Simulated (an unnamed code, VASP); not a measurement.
## ZrN in two plane-wave programs

Wanted: the spread between two codes on one cell, functional and k mesh. The cell is taken from a series of runs on this material, whose earlier steps may have relaxed, scaled, displaced or heated it; both programs get it as it stands.

Calculated with the unnamed code; plane waves, with VASP 6.6.1 beside it; PBEsol.

### 1. The starting structure

The cell holds 4 atoms: 2 N and 2 Zr. Its edges and angles: a = 3.137 Å, b = 3.137 Å, c = 28.380 Å, α = 90.0°, β = 90.0°, γ = 90.0°. Vacuum lies along c.

### 2. VASP: zone-centre phonons, PBEsol

Second derivatives magnify differences that forces hide, and they need a tight electronic threshold.

Lines of VASP's logs that name or quote its potential files are left out.

File INCAR:

```
SYSTEM = ZrN
PREC = Accurate
ENCUT = 600
EDIFF = 1E-08
NELM = 120
ISMEAR = 1
SIGMA = 0.15
LREAL = .FALSE.
ALGO = Normal
GGA = PS
NBANDS = 23
LASPH = .TRUE.
LORBIT = 11
LWAVE = .FALSE.
LCHARG = .FALSE.
ISIF = 2
IBRION = 8
GGA_COMPAT = .FALSE.
NELMDL = -8
KPAR = 2
```

File POSCAR:

```
ZrN
1.0
    2.2180179138      2.2180179138      0.0000000000
   -2.2180179138      2.2180179138      0.0000000000
    0.0000000000      0.0000000000     28.3800277600
N Zr
2 2
Direct
    0.5000000000      0.5000000000      0.2266972644
    0.0000000000      0.0000000000      0.3120618985
    0.0000000000      0.0000000000      0.2318475232
    0.5000000000      0.5000000000      0.3069116397
```

File KPOINTS:

```
Automatic mesh
0
Gamma
12 12 1
0 0 0
```

Potentials, in the order of the species: N and Zr_sv (PBE family, release 64).

Run with:

```
mpirun -np 2 vasp_std
```

Numbers of over 12 decimals in the logs are rounded to 6 here.

The program printed:

```text
[banner, memory and clock lines left out]
running    2 mpi-ranks, on    1 nodes
 distrk:  each k-point on    1 cores,    2 groups
 distr:  one band on    1 cores,    1 groups

 POSCAR found type information on POSCAR N Zr
 POSCAR found :  2 types and       4 ions
|                                                                             |
|               ----> ADVICE to this user running VASP <----                  |
|                                                                             |
|     You enforced a specific xc type in the INCAR file but a different       |
|     [... a line on the potential file left out ...]
|     I HOPE YOU KNOW WHAT YOU ARE DOING!                                     |
|                                                                             |

 LDA part: xc-table for (Slater+PW92), standard interpolation
 POSCAR, INCAR and KPOINTS ok, starting setup
 FFT: planning ... GRIDC
 FFT: planning ... GRID_SOFT
 FFT: planning ... GRID
 WAVECAR not read
 entering main loop
       N       E                     dE             d eps       ncg     rms          rms(c)
DAV:   1     0.350464761916E+03    0.35046E+03   -0.16898E+04  1584   0.131E+03
DAV:   2    -0.367669641890E+01   -0.35414E+03   -0.33578E+03  1792   0.336E+02
DAV:   3    -0.470004545992E+02   -0.43324E+02   -0.42694E+02  2148   0.105E+02
DAV:   4    -0.495024214866E+02   -0.25020E+01   -0.24957E+01  1877   0.256E+01
DAV:   5    -0.495917089024E+02   -0.89287E-01   -0.89279E-01  1902   0.408E+00
DAV:   6    -0.495936720365E+02   -0.19631E-02   -0.19630E-02  1867   0.660E-01
DAV:   7    -0.495937276570E+02   -0.55621E-04   -0.55620E-04  1903   0.937E-02
DAV:   8    -0.495937286280E+02   -0.97099E-06   -0.97048E-06  1883   0.145E-02    0.329E+01
DAV:   9    -0.418050674145E+02    0.77887E+01   -0.40002E+01  1574   0.377E+01    0.133E+01
DAV:  10    -0.413440175553E+02    0.46105E+00   -0.45044E+00  1823   0.117E+01    0.779E+00
DAV:  11    -0.411207533907E+02    0.22326E+00   -0.60388E-01  1723   0.478E+00    0.112E+00
DAV:  12    -0.411152353736E+02    0.55180E-02   -0.10744E-01  1726   0.216E+00    0.761E-01
DAV:  13    -0.411034949867E+02    0.11740E-01   -0.11855E-02  1699   0.789E-01    0.333E-01
DAV:  14    -0.410983255912E+02    0.51694E-02   -0.57027E-03  1862   0.403E-01    0.121E-01
[...]
DAV:  23    -0.411036052604E+02   -0.21924E-04   -0.15282E-06  1590   0.276E-03    0.578E-04
DAV:  24    -0.411036091966E+02   -0.39362E-05   -0.15991E-07  1411   0.891E-04    0.446E-04
DAV:  25    -0.411036150852E+02   -0.58886E-05   -0.41420E-07  1220   0.843E-04    0.232E-04
DAV:  26    -0.411036158711E+02   -0.78590E-06   -0.32164E-08  1204   0.352E-04    0.125E-04
DAV:  27    -0.411036161379E+02   -0.26679E-06   -0.47320E-09  1169   0.168E-04    0.371E-05
DAV:  28    -0.411036161825E+02   -0.44643E-07    0.33614E-09  1155   0.919E-05    0.154E-05
DAV:  29    -0.411036162113E+02   -0.28814E-07    0.34313E-09  1127   0.551E-05    0.168E-05
DAV:  30    -0.411036162139E+02   -0.25184E-08    0.41558E-09  1127   0.307E-05
   1 F= -.41103616E+02 E0= -.41103717E+02  d E =0.302875E-03
 Linear response reoptimize wavefunctions to high precision
DAV:   1    -0.411036162154E+02   -0.15716E-08    0.41998E-09  1085   0.212E-05
DAV:   2    -0.411036162155E+02   -0.54570E-10    0.42239E-09  1127   0.105E-05
DAV:   3    -0.411036162154E+02    0.61846E-10    0.42499E-09  1078   0.647E-06
 Linear response DOF=           4
 Linear response progress:
  Degree of freedom:   1/  4
       N       E                     dE             d eps       ncg     rms          rms(c)
RMM:   1    -0.243722764169E+00   -0.24372E+00    0.20010E-02  4376   0.231E+00
RMM:   2    -0.230953444507E+00    0.12769E-01   -0.31842E-02  3941   0.570E-01    0.136E-01
RMM:   3    -0.232408262221E+00   -0.14548E-02   -0.41384E-03  4014   0.230E-01    0.770E-02
RMM:   4    -0.233663791038E+00   -0.12555E-02   -0.10631E-03  3954   0.136E-01    0.238E-02
RMM:   5    -0.233844538669E+00   -0.18075E-03   -0.33197E-04  4594   0.571E-02    0.915E-03
RMM:   6    -0.233904384897E+00   -0.59846E-04   -0.40642E-05  4651   0.224E-02    0.227E-03
RMM:   7    -0.233874686340E+00    0.29699E-04   -0.11027E-04  4741   0.106E-02    0.113E-03
RMM:   8    -0.233881687279E+00   -0.70009E-05   -0.91598E-05  4857   0.543E-03    0.682E-04
RMM:   9    -0.233885066979E+00   -0.33797E-05   -0.41028E-05  4895   0.289E-03    0.248E-04
RMM:  10    -0.233886484629E+00   -0.14176E-05   -0.24575E-05  4879   0.151E-03    0.537E-05
RMM:  11    -0.233886243423E+00    0.24121E-06   -0.11969E-05  5085   0.828E-04    0.756E-05
RMM:  12    -0.233886243499E+00   -0.75299E-10   -0.75411E-06  5085   0.463E-04    0.784E-05
RMM:  13    -0.233886214496E+00    0.29003E-07   -0.41858E-06  4835   0.288E-04    0.138E-04
RMM:  14    -0.233886278339E+00   -0.63843E-07   -0.27244E-06  4218   0.254E-04    0.426E-05
RMM:  15    -0.233886248282E+00    0.30057E-07   -0.16085E-06  4765   0.145E-04    0.252E-05
RMM:  16    -0.233886266139E+00   -0.17857E-07   -0.12015E-06  5046   0.879E-05    0.216E-05
RMM:  17    -0.233886291220E+00   -0.25081E-07   -0.60519E-07  4432   0.711E-05    0.174E-05
RMM:  18    -0.233886299034E+00   -0.78140E-08   -0.55381E-07  4814   0.493E-05    0.177E-05
RMM:  19    -0.233886328205E+00   -0.29172E-07   -0.26323E-07  4820   0.371E-05    0.129E-05
[...]
force on displaced ion       1 direction 1 : -12.163   0.000  -0.008
 Linear response progress:
  Degree of freedom:   2/  4
       N       E                     dE             d eps       ncg     rms          rms(c)
RMM:   1    -0.265467242508E+00   -0.26547E+00   -0.16656E-02  2728   0.218E+00
RMM:   2    -0.249675435612E+00    0.15792E-01   -0.17363E-02  2466   0.549E-01    0.237E-01
RMM:   3    -0.250488554843E+00   -0.81312E-03   -0.32048E-03  2421   0.231E-01    0.132E-01
RMM:   4    -0.251432773729E+00   -0.94422E-03   -0.10848E-03  2288   0.141E-01    0.392E-02
RMM:   5    -0.251599240673E+00   -0.16647E-03   -0.31419E-04  2772   0.639E-02    0.178E-02
RMM:   6    -0.251648584378E+00   -0.49344E-04   -0.78531E-05  2890   0.286E-02    0.979E-03
RMM:   7    -0.251651945342E+00   -0.33610E-05   -0.23514E-05  2922   0.166E-02    0.321E-03
RMM:   8    -0.251654753009E+00   -0.28077E-05    0.27799E-05  3025   0.872E-03    0.174E-03
RMM:   9    -0.251665057460E+00   -0.10304E-04    0.22145E-05  3093   0.451E-03    0.855E-04
RMM:  10    -0.251678618145E+00   -0.13561E-04    0.25415E-05  2986   0.286E-03    0.599E-04
RMM:  11    -0.251680462732E+00   -0.18446E-05    0.10041E-06  3147   0.161E-03    0.397E-04
RMM:  12    -0.251682737687E+00   -0.22750E-05    0.31810E-06  2783   0.128E-03    0.252E-04
RMM:  13    -0.251682350483E+00    0.38720E-06    0.36506E-06  3154   0.727E-04    0.143E-04
RMM:  14    -0.251680173949E+00    0.21765E-05    0.60166E-08  2910   0.579E-04    0.117E-04
RMM:  15    -0.251679975851E+00    0.19810E-06   -0.81444E-08  3059   0.349E-04    0.677E-05
RMM:  16    -0.251680460562E+00   -0.48471E-06    0.13510E-07  3045   0.251E-04    0.414E-05
RMM:  17    -0.251680593927E+00   -0.13337E-06    0.52496E-07  3203   0.164E-04    0.354E-05
RMM:  18    -0.251680619017E+00   -0.25090E-07   -0.78585E-09  3025   0.122E-04    0.272E-05
RMM:  19    -0.251680581236E+00    0.37781E-07    0.87270E-08  2962   0.107E-04    0.730E-06
RMM:  20    -0.251680574048E+00    0.71877E-08    0.49854E-08  2940   0.848E-05    0.510E-06
 first order change of Fermi-energy  -0.36564E+00
 force on displaced ion       1 direction 3 :  -0.000  -0.000  -8.174
 Linear response progress:
  Degree of freedom:   3/  4
       N       E                     dE             d eps       ncg     rms          rms(c)
RMM:   1    -0.683883691155E+00   -0.68388E+00    0.23548E+00  2510   0.119E+01
RMM:   2    -0.640142767050E+00    0.43741E-01   -0.17423E-01  3334   0.228E+00    0.182E-01
RMM:   3    -0.641432863678E+00   -0.12901E-02   -0.30963E-02  4133   0.727E-01    0.690E-02
RMM:   4    -0.643033333692E+00   -0.16005E-02   -0.60731E-03  4719   0.297E-01    0.351E-02
RMM:   5    -0.643510217722E+00   -0.47688E-03   -0.13753E-03  4719   0.133E-01    0.197E-02
RMM:   6    -0.643507112430E+00    0.31053E-05   -0.22633E-04  4789   0.640E-02    0.262E-03
RMM:   7    -0.643483380961E+00    0.23731E-04   -0.71402E-05  4922   0.316E-02    0.205E-03
RMM:   8    -0.643477087582E+00    0.62934E-05   -0.28231E-05  4982   0.166E-02    0.164E-03
RMM:   9    -0.643472108068E+00    0.49795E-05   -0.10943E-05  5031   0.944E-03    0.630E-04
RMM:  10    -0.643478300622E+00   -0.61926E-05   -0.17671E-06  4985   0.555E-03    0.421E-04
RMM:  11    -0.643475742386E+00    0.25582E-05   -0.10660E-06  5164   0.353E-03    0.876E-05
RMM:  12    -0.643474562376E+00    0.11800E-05   -0.19430E-06  5165   0.216E-03    0.432E-05
RMM:  13    -0.643474816404E+00   -0.25403E-06   -0.11762E-06  5279   0.145E-03    0.699E-05
RMM:  14    -0.643474344098E+00    0.47231E-06   -0.12879E-06  5116   0.106E-03    0.160E-04
RMM:  15    -0.643474750433E+00   -0.40633E-06   -0.10091E-06  4830   0.842E-04    0.366E-05
RMM:  16    -0.643475061021E+00   -0.31059E-06   -0.84671E-07  5212   0.623E-04    0.410E-05
RMM:  17    -0.643475230963E+00   -0.16994E-06   -0.71755E-07  5122   0.488E-04    0.407E-05
RMM:  18    -0.643475141436E+00    0.89527E-07   -0.50637E-07  5122   0.397E-04    0.516E-05
RMM:  19    -0.643475525732E+00   -0.38430E-06   -0.37913E-07  4498   0.344E-04    0.464E-05
 first order change of Fermi-energy  -0.16118E-02
 force on displaced ion       3 direction 1 : -14.109   0.000  -0.002
 Linear response progress:
  Degree of freedom:   4/  4
       N       E                     dE             d eps       ncg     rms          rms(c)
RMM:   1    -0.895159651752E+00   -0.89516E+00    0.20158E+00  1581   0.112E+01
RMM:   2    -0.865549474359E+00    0.29610E-01   -0.20701E-01  2141   0.232E+00    0.320E-01
RMM:   3    -0.868509018421E+00   -0.29595E-02   -0.36621E-02  2542   0.784E-01    0.168E-01
RMM:   4    -0.871395786278E+00   -0.28868E-02   -0.73701E-03  2843   0.334E-01    0.720E-02
RMM:   5    -0.871886146328E+00   -0.49036E-03   -0.19299E-03  3058   0.159E-01    0.389E-02
RMM:   6    -0.871870003724E+00    0.16143E-04   -0.32358E-04  3009   0.736E-02    0.215E-02
RMM:   7    -0.871749572215E+00    0.12043E-03   -0.83225E-05  3043   0.402E-02    0.699E-03
RMM:   8    -0.871777361856E+00   -0.27790E-04   -0.26492E-05  3185   0.206E-02    0.252E-03
RMM:   9    -0.871774715543E+00    0.26463E-05   -0.13326E-05  3258   0.111E-02    0.113E-03
RMM:  10    -0.871788411250E+00   -0.13696E-04   -0.52702E-06  3224   0.632E-03    0.761E-04
RMM:  11    -0.871797039866E+00   -0.86286E-05   -0.43527E-06  3173   0.408E-03    0.709E-04
RMM:  12    -0.871799474583E+00   -0.24347E-05   -0.11205E-06  3103   0.267E-03    0.476E-04
RMM:  13    -0.871805520353E+00   -0.60458E-05   -0.31095E-06  3258   0.178E-03    0.156E-04
RMM:  14    -0.871804398659E+00    0.11217E-05   -0.11222E-06  3208   0.121E-03    0.905E-05
[...]
RMM:  21    -0.871806988854E+00   -0.55199E-07    0.20717E-07  3286   0.207E-04    0.156E-05
RMM:  22    -0.871807085121E+00   -0.96266E-07    0.12967E-07  3207   0.175E-04    0.146E-05
RMM:  23    -0.871807189238E+00   -0.10412E-06   -0.12920E-07  3141   0.155E-04    0.110E-05
RMM:  24    -0.871807320654E+00   -0.13142E-06    0.23419E-07  3226   0.135E-04    0.738E-06
RMM:  25    -0.871807381211E+00   -0.60557E-07    0.36827E-08  3292   0.117E-04    0.577E-06
RMM:  26    -0.871807452194E+00   -0.70983E-07    0.88213E-08  3274   0.104E-04    0.358E-06
RMM:  27    -0.871807529974E+00   -0.77780E-07    0.72308E-08  3171   0.956E-05    0.135E-06
RMM:  28    -0.871807535694E+00   -0.57202E-08    0.15391E-08  3258   0.845E-05    0.963E-07
 first order change of Fermi-energy   0.19314E+01
 force on displaced ion       3 direction 3 :  -0.000  -0.000 -12.698
 Linear response finished
```

(Part 1 of 2 ends here.)

[Lines on the potential files, build, host, timing and source positions are cut from VASP's logs without a mark.]

[Logs are printed without paths, hosts, clocks, repeated set-up lines and the standing remarks that a program may print on its own settings, such as how far it seeks lower states.]

[Hosts, paths, dates, database ids (printed as entryN), source tags and the programs' standing remarks are cut or masked in the printed files.]

[VASP runs that did not converge can be left out without a line of their own.]
